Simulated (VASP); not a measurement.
OSZICAR of a VASP run on SiS2 (sg72):

### OSZICAR
```
       N       E                     dE             d eps       ncg     rms          rms(c)
DAV:   1     0.144279162276E+03    0.14428E+03   -0.11270E+04  1080   0.107E+03
DAV:   2    -0.219402324586E+02   -0.16622E+03   -0.15946E+03  1536   0.203E+02
DAV:   3    -0.337269120604E+02   -0.11787E+02   -0.11710E+02  1304   0.617E+01
DAV:   4    -0.340219243610E+02   -0.29501E+00   -0.29433E+00  1440   0.110E+01
DAV:   5    -0.340282495782E+02   -0.63252E-02   -0.63228E-02  1312   0.162E+00    0.178E+01
DAV:   6    -0.331635494474E+02    0.86470E+00   -0.14038E+00  1292   0.580E+00    0.101E+01
DAV:   7    -0.330226063289E+02    0.14094E+00   -0.10857E+00  1196   0.511E+00    0.265E+00
DAV:   8    -0.330175812421E+02    0.50251E-02   -0.11936E-01  1272   0.199E+00    0.857E-01
DAV:   9    -0.330175577636E+02    0.23478E-04   -0.39352E-03  1260   0.389E-01    0.438E-01
DAV:  10    -0.330176263333E+02   -0.68570E-04   -0.22443E-03  1408   0.262E-01    0.104E-01
DAV:  11    -0.330176054625E+02    0.20871E-04   -0.17700E-04  1272   0.884E-02    0.725E-02
DAV:  12    -0.330176091280E+02   -0.36655E-05   -0.17386E-05  1280   0.237E-02    0.233E-02
DAV:  13    -0.330176255517E+02   -0.16424E-04   -0.18875E-05  1252   0.262E-02    0.415E-02
DAV:  14    -0.330176245917E+02    0.95995E-06   -0.36281E-06  1296   0.114E-02    0.365E-03
DAV:  15    -0.330176247563E+02   -0.16452E-06   -0.84067E-07  1348   0.494E-03    0.281E-03
DAV:  16    -0.330176247923E+02   -0.36012E-07   -0.45934E-08  1136   0.140E-03    0.102E-03
DAV:  17    -0.330176248027E+02   -0.10396E-07   -0.12192E-08   844   0.680E-04    0.557E-04
DAV:  18    -0.330176247930E+02    0.96875E-08   -0.34433E-09   780   0.359E-04
   1 F= -.33017625E+02 E0= -.33017625E+02  d E =-.330176E+02
       N       E                     dE             d eps       ncg     rms          rms(c)
DAV:   1    -0.330176249401E+02   -0.13746E-06   -0.11358E-05  1152   0.175E-02    0.177E-03
DAV:   2    -0.330176249636E+02   -0.23436E-07   -0.64101E-07  1436   0.467E-03    0.776E-04
DAV:   3    -0.330176249545E+02    0.90217E-08   -0.90561E-09   796   0.724E-04
   2 F= -.33017625E+02 E0= -.33017625E+02  d E =-.161563E-06
```

**Question.** Which electronic solver shows in the log?

**Answer.** It is blocked Davidson (ALGO = Normal, or the opening steps of other solvers). The INCAR had ALGO = Normal.

**Question.** Can the final energy be trusted as converged?

**Answer.** Self-consistency was reached. It stopped with EDIFF = 1E-8, NELM = 100, NSW = 30 and EDIFFG = -0.001 after 2 ionic steps (PBEsol GGA, plane waves, VASP's PBE PAW potentials (set 64)). Without a dispersion term in the relaxation, distances and binding between the weakly bound layers, chains or molecules are unreliable, and so is what depends on them.

The compound is SiS2 in the sg72 structure. This run relaxes the ions in a fixed cell. Symmetry was kept, so distortions that lower it aren't found. The start is the result of an earlier pass.
